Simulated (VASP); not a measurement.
## A metal, barrier and metal stack: ZrB2/MoSe2/TaC

Aim: relax the stack and read the potential and the states layer by layer.

Calculated with VASP 6.6.1; PBE, no spin polarisation; plane waves and PAW (B, Zr_sv, Se, Mo, C, Ta).

Most raw output is cut from this account.

## Step 1: The structure

The cell holds 16 atoms: 4 B, 2 Zr, 4 Se, 2 Mo, 2 C and 2 Ta. Cell: a = 3.300 Å, b = 3.300 Å, c = 40.591 Å, α = 90.0°, β = 90.0°, γ = 120.0°. It derives from  (ZrB2/MoSe2/TaC). Vacuum lies along c.

## Step 2: Surface relaxation

All atoms relax at the fixed cell.

Contents of INCAR:

```
SYSTEM = ZrTaB2MoCSe2
PREC = Normal
ENCUT = 400
EDIFF = 1E-05
NELM = 120
ISMEAR = -1
SIGMA = 0.1
LREAL = Auto
ALGO = Fast
GGA = PE
NBANDS = 61
LORBIT = 11
LWAVE = .FALSE.
LCHARG = .FALSE.
KPAR = 4
IBRION = 2
NSW = 60
ISIF = 2
EDIFFG = -0.03
POTIM = 0.4
MAXMIX = 40
IDIPOL = 3
LDIPOL = .TRUE.
DIPOL = 0.5 0.5 0.478
```

Contents of POSCAR:

```
ZrTaB2MoCSe2
1.0
    3.3000000000      0.0000000000      0.0000000000
   -1.6500000000      2.8578838325      0.0000000000
    0.0000000000      0.0000000000     40.5908284449
B Zr Se Mo C Ta
4 2 4 2 2 2
Direct
    0.3333333300      0.6666666700      0.1970888574
    0.6666666700      0.3333333300      0.1970888574
    0.3333333300      0.6666666700      0.2822368218
    0.6666666700      0.3333333300      0.2822368218
    0.0000000000      0.0000000000      0.2396628396
    0.0000000000      0.0000000000      0.3248108040
    0.0000000000      0.0000000000      0.3962555148
    0.0000000000      0.0000000000      0.4785401128
    0.6666666700      0.3333333300      0.5563902115
    0.6666666700      0.3333333300      0.6386748095
    0.6666666700      0.3333333300      0.4373978138
    0.0000000000      0.0000000000      0.5975325105
    0.0000000000      0.0000000000      0.7101195203
    0.6666666700      0.3333333300      0.7719806018
    0.3333333300      0.6666666700      0.7410500610
    0.0000000000      0.0000000000      0.8029111426
```

Contents of KPOINTS:

```
Automatic mesh
0
Gamma
9 9 1
0 0 0
```

Potentials, in the order of the species: B, Zr_sv, Se, Mo, C and Ta (PBE family, release 64).

Started as:

```console
> mpirun -np 4 vasp_std
```

The job ended after 9.2 min (4 MPI ranks of AMD EPYC 9R14 (Zen 4), shared host; peak memory 1.3 GiB).

The steps of the relaxation (22 of 60):

| step | energy less that of the first step (eV) | largest force (eV/Å) |
| --- | --- | --- |
| 1 | 0.0000 | 3.1911 |
| 4 | -1.0601 | 1.1018 |
| 7 | -1.1221 | 0.1488 |
| 9 | -1.1289 | 0.2060 |
| 12 | -1.1390 | 0.2782 |
| 15 | -1.1547 | 0.2186 |
| 18 | -1.1577 | 0.1150 |
| 21 | -1.1590 | 0.0639 |
| 23 | -1.1600 | 0.0370 |
| 26 | -1.1603 | 0.0352 |
| 29 | -1.1607 | 0.0306 |
| 32 | -1.1611 | 0.0718 |
| 35 | -1.1616 | 0.0679 |
| 38 | -1.1628 | 0.0730 |
| 40 | -1.1633 | 0.0433 |
| 43 | -1.1636 | 0.0369 |
| 46 | -1.1641 | 0.0407 |
| 49 | -1.1641 | 0.0527 |
| 52 | -1.1644 | 0.0983 |
| 54 | -1.1648 | 0.0487 |
| 57 | -1.1655 | 0.0307 |
| 60 | -1.1655 | 0.0362 |

The atoms that moved most (Å):

| atom | dx | dy | dz | length |
| --- | --- | --- | --- | --- |
| C13 | 0.000 | 0.000 | 0.298 | 0.298 |
| C14 | 0.000 | 0.000 | 0.239 | 0.239 |
| Se7 | 0.000 | 0.000 | -0.197 | 0.197 |
| Mo11 | 0.000 | 0.000 | -0.167 | 0.167 |
| Se8 | 0.000 | 0.000 | -0.162 | 0.162 |
| Ta15 | 0.000 | 0.000 | -0.109 | 0.109 |
| B2 | 0.000 | 0.000 | 0.088 | 0.088 |
| B1 | 0.000 | 0.000 | 0.087 | 0.087 |

The relaxed structure:

```xyz
16
Lattice="3.3000 0.0000 0.0000 -1.6500 2.8579 0.0000 0.0000 0.0000 40.5908" Properties=species:S:1:pos:R:3
B     0.0000    1.9053    8.0868
B     1.6500    0.9526    8.0882
B     0.0000    1.9053   11.4620
B     1.6500    0.9526   11.4654
Zr    0.0000    0.0000    9.6688
Zr    0.0000    0.0000   13.1341
Se    0.0000    0.0000   15.8870
Se    0.0000    0.0000   19.2626
Se    1.6500    0.9526   22.6158
Se    1.6500    0.9526   25.9655
Mo    1.6500    0.9526   17.5869
Mo    0.0000    0.0000   24.2861
C     0.0000    0.0000   29.1224
C     1.6500    0.9526   31.5745
Ta    0.0000    1.9053   29.9712
Ta    0.0000    0.0000   32.5041
```

The run used up its steps with a largest force of 0.04 eV/Å at its last finished step, so it is continued.

## Step 3: Going on with the relaxation

The relaxation goes on from its last finished geometry.

INCAR, as its differences from that of step 2:

```diff
@@ -15,3 +15,3 @@
 KPAR = 4
-IBRION = 2
+IBRION = 1
 NSW = 60
@@ -19,3 +19,3 @@
 EDIFFG = -0.03
-POTIM = 0.4
+POTIM = 0.3
 MAXMIX = 40
```

Contents of POSCAR:

```
ZrTaB2MoCSe2
1.0
    3.3000000000      0.0000000000      0.0000000000
   -1.6500000000      2.8578838325      0.0000000000
    0.0000000000      0.0000000000     40.5908284449
B Zr Se Mo C Ta
4 2 4 2 2 2
Direct
    0.3333333300      0.6666666700      0.1992262154
    0.6666666700      0.3333333300      0.1992611280
    0.3333333300      0.6666666700      0.2823801934
    0.6666666700      0.3333333300      0.2824638247
    0.0000000000      0.0000000000      0.2382009218
    0.0000000000      0.0000000000      0.3235726676
    0.0000000000      0.0000000000      0.3913927596
    0.0000000000      0.0000000000      0.4745547452
    0.6666666700      0.3333333300      0.5571646274
    0.6666666700      0.3333333300      0.6396887886
    0.6666666700      0.3333333300      0.4332722047
    0.0000000000      0.0000000000      0.5983155928
    0.0000000000      0.0000000000      0.7174619738
    0.6666666700      0.3333333300      0.7778723943
    0.3333333300      0.6666666700      0.7383737186
    0.0000000000      0.0000000000      0.8007755447
```

KPOINTS is that of step 2.

Started as:

```console
> mpirun -np 4 vasp_std
```

Wall time 66 s (4 MPI ranks); peak memory 1.2 GiB; 4.3 min of CPU time.

This run has no spin polarisation, although Mo can carry a moment. LASPH is off, so gradient terms of the non-spherical density inside the spheres are left out; for open d or f shells this can shift gaps and moments. The data sets Mo and Ta keep the semicore shell frozen, which is cheaper and a little less accurate. The run keeps the 6 symmetry operations of its start, so it cannot find a distortion of lower symmetry.

Hardly anything moved in the relaxation; the energy changed by under 0.2 meV an atom.

This step gave:

```yaml
electronic_cycles: 45
electrons: 90
free_energy_toten: -125.8534 eV
energy_at_zero_smearing: -125.7322 eV
fermi_energy: 2.112 eV
metallic: yes
dipole_moment: 0, 0, -0.06667 e·Å
```

The run ended after 2 ionic steps, 0.000 eV below its first step, once the forces on the free atoms met EDIFFG = -0.03.

VASP counts the dipole in electrons times Å, so a positive number points the physical dipole along −c.

## Step 4: Vacuum level and density of states

A static run writes the electrostatic potential without exchange and correlation (LVHAR), which is flat in the vacuum and gives the level to count from. The dipole correction cancels the field that unlike faces would set up across the vacuum.

Contents of INCAR:

```
SYSTEM = ZrTaB2MoCSe2
PREC = Normal
ENCUT = 400
EDIFF = 1E-06
NELM = 120
ISMEAR = -1
SIGMA = 0.1
LREAL = Auto
ALGO = Fast
GGA = PE
NBANDS = 81
LORBIT = 11
LWAVE = .FALSE.
LCHARG = .TRUE.
IDIPOL = 3
LDIPOL = .TRUE.
DIPOL = 0.5 0.5 0.478
LVHAR = .TRUE.
LVACPOTAV = .TRUE.
LELF = .TRUE.
NEDOS = 1500
```

Contents of POSCAR:

```
ZrTaB2MoCSe2
1.0
    3.3000000000      0.0000000000      0.0000000000
   -1.6500000000      2.8578838325      0.0000000000
    0.0000000000      0.0000000000     40.5908284449
B Zr Se Mo C Ta
4 2 4 2 2 2
Direct
    0.3333333300      0.6666666700      0.1992240233
    0.6666666700      0.3333333300      0.1992572997
    0.3333333300      0.6666666700      0.2823816831
    0.6666666700      0.3333333300      0.2824608755
    0.0000000000      0.0000000000      0.2381805318
    0.0000000000      0.0000000000      0.3235617378
    0.0000000000      0.0000000000      0.3913993382
    0.0000000000      0.0000000000      0.4745660845
    0.6666666700      0.3333333300      0.5571690917
    0.6666666700      0.3333333300      0.6397016240
    0.6666666700      0.3333333300      0.4332787537
    0.0000000000      0.0000000000      0.5982905384
    0.0000000000      0.0000000000      0.7174887865
    0.6666666700      0.3333333300      0.7778678542
    0.3333333300      0.6666666700      0.7383818862
    0.0000000000      0.0000000000      0.8007671921
```

KPOINTS is that of step 3.

Started as:

```console
> mpirun -np 4 vasp_std
```

The job ended after 90 s (4 MPI ranks; peak memory 0.65 GiB; 6 min of CPU time).

Numbers from this step:

```yaml
electronic_cycles: 46
energy_at_zero_smearing: -125.7320 eV
fermi_energy: 2.113 eV
dos_at_the_fermi_level: 7.529 states/eV/cell
dipole_moment: 0, 0, -0.06621 e·Å
vacuum_levels: 6.691, 7.966 eV
work_functions_of_the_upper_and_lower_face: 4.578, 5.853 eV
```

The density of states has structure finer than the step of the table below, so its rows give means over 1 eV, whole bins alone (the curve runs from -12 to 8.00 eV). Peaks (eV: height): total -4.0: 12.1, -1.7: 13.0, 2.8: 13.0, 7.2: 10.9; B s -9.3: 0.768, -8.7: 0.810, -8.1: 0.536, -7.2: 0.542; B p -3.5: 1.15, -2.5: 1.22, -0.1: 0.875, 6.7: 0.864; Zr d 0.0: 1.32, 2.9: 2.20, 4.3: 3.56, 7.2: 1.13; Se p -5.0: 2.33, -3.9: 2.10, -3.0: 2.26, -1.8: 2.07.

The density of states by energy, zero at the Fermi level; means over each step; 7 of 9 lines; values in states/eV/cell:

| energy (eV) | total | B s | B p | Zr d | Se p | Mo d | C s |
| --- | --- | --- | --- | --- | --- | --- | --- |
| -11 | 1.55 | 0.185 | 0.00770 | 0.00370 | 3.2e-4 | 0 | 0.485 |
| -10 | 1.61 | 0.301 | 0.0304 | 0.0187 | 7.6e-4 | 6.0e-5 | 0.362 |
| -9 | 2.69 | 0.667 | 0.0938 | 0.0836 | 8.3e-4 | 1.2e-4 | 0.470 |
| -8 | 1.08 | 0.389 | 0.118 | 0.0732 | 6.4e-4 | 2.4e-4 | 3.9e-4 |
| -7 | 1.44 | 0.353 | 0.162 | 0.0822 | 0.115 | 0.0369 | 3.0e-4 |
| -6 | 5.21 | 0.288 | 0.253 | 0.124 | 0.947 | 0.471 | 0.0332 |
| -5 | 8.23 | 0.194 | 0.399 | 0.180 | 1.62 | 0.900 | 0.0457 |
| -4 | 10.1 | 0.104 | 0.754 | 0.283 | 1.66 | 1.17 | 0.00936 |
| -3 | 10.2 | 0.0667 | 1.000 | 0.550 | 1.96 | 1.71 | 0.00657 |
| -2 | 10.7 | 0.0189 | 0.912 | 0.817 | 1.77 | 1.93 | 0.0207 |
| -1 | 7.91 | 0.00894 | 0.371 | 0.583 | 0.984 | 1.62 | 0.0229 |
| 0 | 7.30 | 0.0494 | 0.558 | 1.04 | 0.214 | 0.835 | 0.0127 |
| 1 | 7.10 | 0.0114 | 0.178 | 0.700 | 0.455 | 2.12 | 0.00862 |
| 2 | 10.8 | 0.0224 | 0.259 | 1.17 | 1.21 | 3.77 | 0.0202 |
| 3 | 10.7 | 0.0848 | 0.422 | 1.76 | 0.966 | 1.77 | 0.0185 |
| 4 | 8.63 | 0.143 | 0.428 | 2.48 | 0.578 | 0.901 | 0.0486 |
| 5 | 6.31 | 0.202 | 0.397 | 1.86 | 0.0995 | 0.116 | 0.0107 |
| 6 | 8.42 | 0.294 | 0.567 | 0.944 | 0.146 | 0.171 | 0.101 |
| 7 | 9.53 | 0.316 | 0.765 | 1.05 | 0.223 | 0.179 | 0.130 |

The planar average of the electrostatic potential oscillates, so the rows of the table below give means over windows of 2 Å about each position, cut where the curve ends. Its maxima inside the range that stand out by 2 % of the span (Å: eV): 8.7: -5.83, 10.8: -3.24, 12.2: -4.68, 14.7: 1.48, 16.8: -5.06, 18.4: -4.97, 21.0: 4.14, 23.5: -4.42, 25.1: -4.22, 27.8: 5.31, 31.0: -3.72. Its minima: 8.3: -8.88, 9.6: -17.1, 11.7: -9.33, 13.2: -17.3, 16.0: -11.1, 17.6: -8.19, 19.1: -10.8, 22.7: -10.2, 24.3: -7.48, 25.8: -10.1, 29.4: -10.1, 31.9: -10.5.

Zero at the Fermi level. The planar average of the electrostatic potential by height; means over each step:

| height (Å) | planar average of the electrostatic potential (eV) |
| --- | --- |
| 0 | 5.86 |
| 2 | 5.86 |
| 4 | 5.85 |
| 6 | 5.56 |
| 8 | -4.82 |
| 10 | -10.8 |
| 12 | -9.20 |
| 14 | -6.31 |
| 16 | -7.65 |
| 18 | -7.25 |
| 20 | -2.99 |
| 22 | -3.40 |
| 24 | -6.29 |
| 26 | -6.13 |
| 28 | 2.85 |
| 30 | -7.46 |
| 32 | -8.16 |
| 34 | 1.23 |
| 36 | 4.54 |
| 38 | 4.59 |
| 40 | 5.28 |

Density of states in the PAW spheres, an atom over height of the layer and energy from the Fermi level.

Ten even steps from '0' (0.00 states/eV) to '9' (1.45 states/eV), each cell a mean:
```
01030300000308
23060300101206
12040201711208
01010102931204
12020512634604
12021923745905
13121624843603
13122642521301
23123743621200
12113633632601
11213633531512
01213633530557
01112422320558
00102322320335
01114433530223
10102322210225
10004520000224
10003310000001
00001100000000
00000000000000
10000000000000
00000000000000
```
Columns: height of the layer (Å) from 8.1 to 32.5 (not evenly spaced); rows upwards: energy from the Fermi level (eV) from -7.9 to 0.5.

Valence density in the ca plane at fractional y = 0.000, with atoms of Zr and Se and Mo and C and Ta within 0.2 Å of it. It is the smooth field of the valence electrons, not physical close to the nuclei.

Ten steps, logarithmic in the rise over the least value, from '0' (-0.1 e/Å³) to '9' (5.4 e/Å³), each cell a mean:
```
22223358999643346899854565455444455456532222
22233446787544445788643456665444456665432223
22344444555444444555433344554444445544322234
22345554433445554443332333444444444433222234
22345554433445554433332233333444443332222234
22345544444445544444333334444444444443222234
22334445676444444676533455555444455554322233
22233347898643346899754556565444456565432223
22223358999743346999854564055444455156532222
```
Columns run along c (16.0 Å, from fractional 0.16 to 0.55 of the cell), rows up along a (3.3 Å). Atoms in or near the plane, at fractional coordinates: Zr at (0.24, 0.00), Zr at (0.32, 0.00), Se at (0.39, 0.00), Se at (0.47, 0.00).

ELF in the ca plane at fractional y = 0.000, with atoms of Zr and Se and Mo and C and Ta within 0.2 Å of it. It is the smooth field of the valence electrons, not physical close to the nuclei.

Ten even steps from '0' (0.00) to '9' (0.93), each cell a mean:
```
48888312116888724997677423677689961001222100
25775123313677413898887422588899840013443210
32332256642233112577875222367887510256776321
63212578874222221123432122124432100478887532
74223688875322221111221121112211000578887533
42111467753221112356664222246665300367776422
23553135422465213788887322578899720134564211
37887212215888624998787422688799950001232100
58778411127878724996577423676589971000122100
```
Columns run along c (16.0 Å, from fractional 0.22 to 0.61 of the cell), rows up along a (3.3 Å). Atoms in or near the plane, at fractional coordinates: Zr at (0.24, 0.00), Zr at (0.32, 0.00), Se at (0.39, 0.00), Se at (0.47, 0.00), Mo at (0.60, 0.00).

Electrostatic potential energy in the ca plane at fractional y = 0.000, with atoms of Zr and Se and Mo and C and Ta within 0.2 Å of it. With pseudopotentials it is smooth inside the atoms' cores, unlike the true potential.

Ten even steps from '0' (-59 eV) to '9' (6 eV), each cell a mean:
```
62000489984000268832315899852324899999998654
85213789987312589863248899874237999999998766
98767899998767899998788888888789999999999887
99999998899999999999998877899999999998889999
99999998899999999999998877899999999998888999
98888999899888899999898888899899999999889988
86445899998544689986568888886568999999998877
73001589985100378852226899862225999999998755
61000489984000168733524899842633899999998654
```
Columns run along c (16.0 Å, from fractional 0.22 to 0.61 of the cell; values clipped at the 3rd and 97th percentile), rows up along a (3.3 Å). Atoms in or near the plane, at fractional coordinates: Zr at (0.24, 0.00), Zr at (0.32, 0.00), Se at (0.39, 0.00), Se at (0.47, 0.00), Mo at (0.60, 0.00).

The map of layer states is cut here 0.5 eV above the Fermi level, so it leaves out the states above that.

The vacuum level lies 4.58 eV above the Fermi level at the upper face; the two faces differ by 1.28 eV, the step that the slab's dipole of -0.066 e·Å makes.

VASP counts the dipole in electrons times Å, so a positive number points the physical dipole along −c.

The program found no field-free point at its default tolerance, but its printed level agrees with the flat part of the planar average.

On this mesh the fine structure of the density of states is sampling noise, and high empty states may be cut by the number of bands.

## Step 5: Derived quantities

This step: slab, PBE; plane waves and PAW (VASP 6.6.1).

This step runs nothing: it gathers the runs above.

## Step 6: Results

```json
{
  "work function of the clean slab": "4.58 eV",
  "work function of the lower face": "5.85 eV"
}
```

The work function is 4.58 eV at the upper face and 5.85 eV at the lower. At the Fermi level the layers hold between 0.051 and 0.95 states/eV an atom; the least lies at a height of 19.3 Å. The atom that ends on top (Ta) moved inwards by 0.09 Å, counted from the mean of all atoms. Spin-orbit coupling is left out, which matters for the heavy elements here. The cell in the plane was kept as given and was not relaxed here.

[Lines on the potential files, build, host, timing and source positions are cut from VASP's logs without a mark.]

[Logs are printed without paths, hosts, clocks, repeated set-up lines and the standing remarks that a program may print on its own settings, such as how far it seeks lower states.]

[Hosts, paths, dates, database ids (printed as entryN), source tags and the programs' standing remarks are cut or masked in the printed files.]

[Runs that stopped without an error message from VASP are left out.]

[In band tables of VASP the shares of atoms and orbitals are scaled to a sum of 1 inside the atoms' spheres.]
